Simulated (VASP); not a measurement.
# Rh in VASP: further runs

One slab, Rh, is run at these levels: PBE; tasks: single point.

Program: VASP 6.6.1. These are calculated values, not measurements. Logs are shortened: lines on timing, memory, paths and dates and some standing lists are left out, and cuts for length are marked.

### 1 Starting point

The cell holds a slab with vacuum, 1 atom: a = 2.904 Å, b = 2.904 Å, c = 14.000 Å, α = 90.00°, β = 90.00°, γ = 120.00°.

The cell was built by a generator and needn't be a form met in nature.

### 2 Single point, PBE, collinear spin, typed start

INCAR reads:

```
SYSTEM = Rh
ALGO = Normal
EDIFF = 1E-6
ENCUT = 520
GGA = PE
ISIF = 2
ISMEAR = -1
ISPIN = 2
LASPH = .True.
LCHARG = .False.
LMAXMIX = 4
LORBIT = 11
LREAL = .False.
LWAVE = .False.
MAGMOM = 1.364
NBANDS = 18
NELM = 150
NUPDOWN = 1.364
PREC = Accurate
SIGMA = 0.1
```

KPOINTS reads:

```
k-points
0
Gamma
  7 7 1
  0 0 0
```

POSCAR reads:

```
Rh
1.0
    2.9040000000      0.0000000000      0.0000000000
   -1.4520000000      2.5149380000      0.0000000000
    0.0000000000      0.0000000000     14.0000000000
Rh
1
Direct
    0.0000000000      0.0000000000      0.5000000000
```

Potentials or basis: VASP PAW PBE potentials, release 64 (Rh_pv).

Launch:

```
> cat potpaw_PBE.64/Rh_pv/POTCAR > POTCAR
> mpirun -np 1 vasp_std > vasp.out
```

OUTCAR:

```text
SYSTEM = Rh
   EDIFF = 1E-6
   ENCUT = 520
   GGA = PE
   ISIF = 2
   ISMEAR = -1
   ISPIN = 2
   LASPH = .True.
   LORBIT = 11
   LREAL = .False.
   NELM = 150
   NUPDOWN = 1.364
   PREC = Accurate

 ion  position               nearest neighbor table
   1  0.000  0.000  0.500-

  LATTYP: Found a hexagonal cell.
 ALAT       =     2.9040000000
 C/A-ratio  =     4.8209366391

  Lattice vectors:

 A1 = (   2.9040000000,   0.0000000000,   0.0000000000)
 A2 = (  -1.4520000000,   2.5149380000,   0.0000000000)
 A3 = (   0.0000000000,   0.0000000000,  14.0000000000)

Analysis of symmetry for initial positions (statically):
=====================================================================
 Subroutine PRICEL returns:
 Original cell was already a primitive cell.

 Routine SETGRP: Setting up the symmetry group for a
 hexagonal supercell.

 Subroutine GETGRP returns: Found 24 space group operations
 (whereof 24 operations were pure point group operations)
 out of a pool of 24 trial point group operations.

The static configuration has the point symmetry D_6h.

Analysis of symmetry for dynamics (positions and initial velocities):
=====================================================================
 Subroutine PRICEL returns:
 Original cell was already a primitive cell.

 Routine SETGRP: Setting up the symmetry group for a
 hexagonal supercell.

 Subroutine GETGRP returns: Found 24 space group operations
 (whereof 24 operations were pure point group operations)
 out of a pool of 24 trial point group operations.

The dynamic configuration has the point symmetry D_6h.

Analysis of structural, dynamic, and magnetic symmetry:
=====================================================================
 Subroutine PRICEL returns:
 Original cell was already a primitive cell.

 Routine SETGRP: Setting up the symmetry group for a
 hexagonal supercell.

 Subroutine GETGRP returns: Found 24 space group operations
 (whereof 24 operations were pure point group operations)
 out of a pool of 24 trial point group operations.

The overall configuration has the point symmetry D_6h.

 Subroutine INISYM returns: Found 24 space group operations
 (whereof 24 operations are pure point group operations),
 and found     1 'primitive' translations

----------------------------------------------------------------------------------------

                                     Primitive cell

  volume of cell :     102.2473

  direct lattice vectors                    reciprocal lattice vectors
     2.904000000  0.000000000  0.000000000     0.344352617  0.198812058  0.000000000
    -1.452000000  2.514938000  0.000000000     0.000000000  0.397624116  0.000000000
     0.000000000  0.000000000 14.000000000     0.000000000  0.000000000  0.071428571

  length of vectors
     2.904000000  2.904000197 14.000000000     0.397624143  0.397624116  0.071428571

  position of ions in fractional coordinates (direct lattice)
     0.000000000  0.000000000  0.500000000

  ion indices of the primitive-cell ions
   primitive index   ion index
                 1           1

----------------------------------------------------------------------------------------

 KPOINTS: k-points

Automatic generation of k-mesh.
 Grid dimensions read from file:
 generate k-points for:    7    7    1

 Generating k-lattice:

  Cartesian coordinates                     Fractional coordinates (reciprocal lattice)
     0.049193231  0.028401723  0.000000000     0.142857143  0.000000000  0.000000000
     0.000000000  0.056803445  0.000000000     0.000000000  0.142857143  0.000000000
     0.000000000  0.000000000  0.071428571     0.000000000  0.000000000  1.000000000

  Length of vectors
     0.056803449  0.056803445  0.071428571

  Shift w.r.t. Gamma in fractional coordinates (k-lattice)
     0.000000000  0.000000000  0.000000000

 Subroutine IBZKPT returns following result:
 ===========================================

 Found      8 irreducible k-points:

 Following reciprocal coordinates:
            Coordinates               Weight
  0.000000  0.000000  0.000000      1.000000
  0.142857  0.000000  0.000000      6.000000
  0.285714  0.000000  0.000000      6.000000
  0.428571  0.000000  0.000000      6.000000
  0.142857  0.142857  0.000000      6.000000
  0.285714  0.142857  0.000000     12.000000
  0.428571  0.142857  0.000000      6.000000
  0.285714  0.285714  0.000000      6.000000
   k-points           NKPTS =      8   k-points in BZ     NKDIM =      8   number of bands    NBANDS=     18
   number of dos      NEDOS =    301   number of ions     NIONS =      1
   total plane-waves  NPLWV =  62208
   dimension x,y,z NGX =    24 NGY =   24 NGZ =  108
   dimension x,y,z NGXF=    48 NGYF=   48 NGZF=  216
   ions per type =               1
   NGX,Y,Z   is equivalent  to a cutoff of  13.74, 13.74, 12.82 a.u.
   NGXF,Y,Z  is equivalent  to a cutoff of  27.48, 27.48, 25.65 a.u.
 SYSTEM =  Rh
   PREC   = accura    normal or accurate (medium, high low for compatibility)
   ISTART =      0    job   : 0-new  1-cont  2-samecut
   ICHARG =      2    charge: 1-file 2-atom 10-const
   ISPIN  =      2    spin polarized calculation?
   LNONCOLLINEAR =      F non collinear calculations
   LSORBIT =      F    spin-orbit coupling
   LASPH  =      T    aspherical Exc in radial PAW
   ENCUT  =  520.0 eV  38.22 Ry    6.18 a.u.   5.40  5.40 26.03*2*pi/ulx,y,z
   NELM   =    150;   NELMIN=  2; NELMDL= -5     # of ELM steps
   EDIFF  = 0.1E-05   stopping-criterion for ELM
   LREAL  =      F    real-space projection
   EDIFFG = 0.1E-04   stopping-criterion for IOM
   NSW    =      0    number of steps for IOM
   IBRION =     -1    ionic relax: 0-MD 1-quasi-New 2-CG
   NFREE  =      0    steps in history (QN), initial steepest desc. (CG)
   ISIF   =      2    stress and relaxation
   ISYM   =      2    0-nonsym 1-usesym 2-fastsym
   POTIM  = 0.5000    time-step for ionic-motion
   TEBEG  =    0.0;   TEEND  =   0.0 temperature during run
   PSTRESS=    0.0 pullay stress
   NELECT =      15.0000    total number of electrons
   NUPDOWN=       1.3640    fix difference up-down
   EMIN   =  10.00;   EMAX   =-10.00  energy-range for DOS
   EFERMI =   0.00;   METHOD = LEGACY
   ISMEAR =    -1;   SIGMA  =   0.10  broadening in eV -4-tet -1-fermi 0-gaus
   EFERMI_NEDOS =   21; number of points for ismear=-14 and -15
   IALGO  =     38    algorithm
   IMIX   =      4    mixing-type and parameters
     AMIX     =   0.40;   BMIX     =  1.00
     AMIX_MAG =   1.60;   BMIX_MAG =  1.00
  volume/ion in A,a.u.               =     102.25       690.00
  Fermi-wavevector in a.u.,A,eV,Ry     =   0.863418  1.631624 10.143024  0.745491
  Thomas-Fermi vector in A             =   1.981365
   LORBIT       =     11    0 simple, 1 ext, 2 COOP (PROOUT), +10 PAW based schemes
   GGA     = PE    functional components
   LHFCALC =     F    Hartree Fock is set to
   AEXX    =    0.0000 exact exchange contribution
   IVDW    =     0    specifies the selected vdW correction
   LEPSILON=     F    determine dielectric tensor
   LRPA    =     F    only Hartree local field effects (RPA)
 spin polarized calculation
  energy-cutoff  :      520.00
  volume of cell :      102.25
 maximum number of plane-waves:      2813
 NGX is ok and might be reduce to    24
   NGX = 11   NGY = 11   NGZ = 53

 number of electron      15.0000007 magnetization       1.3640001

 Free energy of the ion-electron system (eV)
  ---------------------------------------------------
  ext. energy  EPLUGINS =         0.00000000
  ---------------------------------------------------
  free energy    TOTEN  =        -5.01732981 eV

  energy without entropy =       -4.89611143  energy(sigma->0) =       -4.95672062

 E-fermi :  -3.0872     XC(G=0):  -3.3255

 val. band max:       -3.1849336724   @ k =   0.2857   0.1429   0.0000
 cond. band min:      -3.0479923813   @ k =   0.2857   0.0000   0.0000
 fundamental gap:      0.1369412911
 Fermi energy:        -3.4218168684

 spin component 1

 k-point     1 :       0.0000    0.0000    0.0000
  band No.  band energies     occupation
      1     -49.2301      1.00000
      2     -49.1341      1.00000
      3     -49.1341      1.00000
      4      -7.3161      1.00000
      5      -4.9570      1.00000
      6      -4.9570      1.00000
[... 10 lines left out ...]
     17      12.8004      0.00000
     18      14.0370      0.00000

 k-point     2 :       0.1429    0.0000    0.0000
  band No.  band energies     occupation
      1     -49.2244      1.00000
      2     -49.1799      1.00000
      3     -49.1454      1.00000
      4      -6.7612      1.00000
      5      -5.1450      1.00000
      6      -4.6537      1.00000
[... 10 lines left out ...]
     17      13.1701      0.00000
     18      13.4996      0.00000

 k-point     3 :       0.2857    0.0000    0.0000
  band No.  band energies     occupation
      1     -49.2818      1.00000
      2     -49.2117      1.00000
      3     -49.1707      1.00000
      4      -6.3161      1.00000
      5      -5.0729      1.00000
      6      -4.7245      1.00000
[... 10 lines left out ...]
     17      11.8540      0.00000
     18      13.8304      0.00000

 k-point     4 :       0.4286    0.0000    0.0000
  band No.  band energies     occupation
      1     -49.3627      1.00000
      2     -49.2015      1.00000
      3     -49.1910      1.00000
      4      -6.6286      1.00000
      5      -5.5710      1.00000
      6      -4.2323      0.99970
[... 38 lines left out ...]
      3     -49.2037      1.00000
      4      -6.0617      1.00000
      5      -5.3261      1.00000
      6      -4.6369      0.99999
[... 10 lines left out ...]
     17      10.3597      0.00000
     18      10.6019      0.00000

 k-point     7 :       0.4286    0.1429    0.0000
  band No.  band energies     occupation
      1     -49.3598      1.00000
      2     -49.2223      1.00000
      3     -49.1986      1.00000
      4      -6.2743      1.00000
      5      -5.5056      1.00000
      6      -4.2557      0.99976
[... 10 lines left out ...]
     17       9.4451      0.00000
     18       9.9476      0.00000

 k-point     8 :       0.2857    0.2857    0.0000
  band No.  band energies     occupation
      1     -49.3281      1.00000
      2     -49.2670      1.00000
      3     -49.1974      1.00000
      4      -5.4370      1.00000
      5      -5.2392      1.00000
      6      -4.7362      1.00000
[... 10 lines left out ...]
     17       9.5502      0.00000
     18      11.0632      0.00000
 Fermi energy:        -3.0872374727

 spin component 2

 k-point     1 :       0.0000    0.0000    0.0000
  band No.  band energies     occupation
      1     -48.2571      1.00000
      2     -48.2571      1.00000
      3     -48.1003      1.00000
      4      -6.9840      1.00000
      5      -4.2406      0.99999
      6      -4.2406      0.99999
[... 10 lines left out ...]
     17      12.9121      0.00000
     18      14.0557      0.00000

 k-point     2 :       0.1429    0.0000    0.0000
  band No.  band energies     occupation
      1     -48.3044      1.00000
      2     -48.2687      1.00000
      3     -48.0944      1.00000
      4      -6.3971      1.00000
      5      -4.4517      1.00000
      6      -3.8695      0.99960
[... 10 lines left out ...]
     17      13.2752      0.00000
     18      13.6947      0.00000

 k-point     3 :       0.2857    0.0000    0.0000
  band No.  band energies     occupation
      1     -48.4098      1.00000
      2     -48.2948      1.00000
      3     -48.0810      1.00000
      4      -5.7612      1.00000
      5      -4.2436      0.99999
      6      -3.8632      0.99957
[... 10 lines left out ...]
     17      12.0723      0.00000
     18      13.9172      0.00000

 k-point     4 :       0.4286    0.0000    0.0000
  band No.  band energies     occupation
      1     -48.4934      1.00000
      2     -48.3156      1.00000
      3     -48.0704      1.00000
      4      -6.0465      1.00000
      5      -4.7513      1.00000
      6      -3.0022      0.29942
[... 39 lines left out ...]
      4      -5.4623      1.00000
      5      -4.4976      1.00000
      6      -3.8468      0.99950
[... 10 lines left out ...]
     17      10.4383      0.00000
     18      10.7393      0.00000

 k-point     7 :       0.4286    0.1429    0.0000
  band No.  band energies     occupation
      1     -48.4904      1.00000
      2     -48.3481      1.00000
      3     -48.0674      1.00000
      4      -5.6827      1.00000
      5      -4.6769      1.00000
      6      -3.3252      0.91526
[... 10 lines left out ...]
     17       9.4921      0.00000
     18      10.0446      0.00000

 k-point     8 :       0.2857    0.2857    0.0000
  band No.  band energies     occupation
      1     -48.4576      1.00000
      2     -48.3943      1.00000
      3     -48.0661      1.00000
      4      -4.8278      1.00000
      5      -4.3921      1.00000
      6      -4.0862      0.99995
[... 10 lines left out ...]
     17       9.6728      0.00000
     18      11.0798      0.00000

------------------------ aborting loop because EDIFF is reached ----------------------------------------

  FORCE on cell =-STRESS in cart. coord.  units (eV):
  Direction    XX          YY          ZZ          XY          YZ          ZX
  --------------------------------------------------------------------------------------
  -------------------------------------------------------------------------------------
  Total       -4.2958273     -4.2958281     -0.0081029     -0.0000000      0.0000000      0.0000000
  in kB      -67.3140109    -67.3140231     -0.1269686     -0.0000000      0.0000000      0.0000000
  external PRESSURE =     -44.9183342 kB  Pullay stress =       0.0000000 kB

 VOLUME and BASIS-vectors are now :
 -----------------------------------------------------------------------------
  energy-cutoff  :      520.00
  volume of cell :      102.25
      direct lattice vectors                 reciprocal lattice vectors
     2.904000000  0.000000000  0.000000000     0.344352617  0.198812058  0.000000000
    -1.452000000  2.514938000  0.000000000     0.000000000  0.397624116  0.000000000
     0.000000000  0.000000000 14.000000000     0.000000000  0.000000000  0.071428571

 POSITION                                       TOTAL-FORCE (eV/Angst)
 -----------------------------------------------------------------------------------
      0.00000      0.00000      7.00000         0.000000      0.000000      0.000000
 -----------------------------------------------------------------------------------
    total drift:                                0.000000      0.000000      0.000000

  FREE ENERGIE OF THE ION-ELECTRON SYSTEM (eV)
  ---------------------------------------------------
  free  energy   TOTEN  =        -5.0173298107 eV

  energy  without entropy=       -4.8961114309  energy(sigma->0) =       -4.95672062

 total charge

# of ion       s       p       d       tot
------------------------------------------
    1        0.323   6.080   7.000  13.403

 magnetization (x)

# of ion       s       p       d       tot
------------------------------------------
    1        0.033   0.004   1.232   1.269
```

Wall time 21 s (1 thread of Intel Xeon 6975P-C (Granite Rapids), shared host); peak memory 0.27 GiB.

Results:

```yaml
Free_energy: -5.0173 eV
Net_moment: 1.36 μB per cell
Site_moments: Rh +1.27 μB
Valence_electrons_inside_the_program's_atomic_spheres: Rh 13.40
```

Caveat: the total moment is fixed, so each spin has its own Fermi level.

### 3 Single point, PBE, collinear spin, typed start

INCAR reads:

```
SYSTEM = Rh
PREC = Accurate
ENCUT = 520
EDIFF = 1E-6
ISMEAR = -1
SIGMA = 0.1
LREAL = .False.
LASPH = .True.
NELM = 150
ALGO = Normal
ISIF = 2
LWAVE = .False.
LCHARG = .False.
ISPIN = 2
MAGMOM = 1.591
LORBIT = 11
NUPDOWN = 1.591
LMAXMIX = 4
GGA = PE
NBANDS = 18
```

KPOINTS reads:

```
Automatic mesh
0
Gamma
  7 7 1
  0 0 0
```

POSCAR is that of step 2.

Potentials or basis: VASP PAW PBE potentials, release 64 (Rh_pv).

Launch:

```
> cat potpaw_PBE.64/Rh_pv/POTCAR > POTCAR
> mpirun -np 1 vasp_std > vasp.out
```

Wall time 21 s (1 thread of Intel Xeon 6975P-C (Granite Rapids), shared host); peak memory 0.27 GiB.

It converged, with:

```yaml
Free_energy: -5.0402 eV
Net_moment: 1.59 μB per cell
Site_moments: Rh +1.48 μB
Valence_electrons_inside_the_program's_atomic_spheres: Rh 13.40
```

Caveat: the total moment is fixed, so each spin has its own Fermi level.
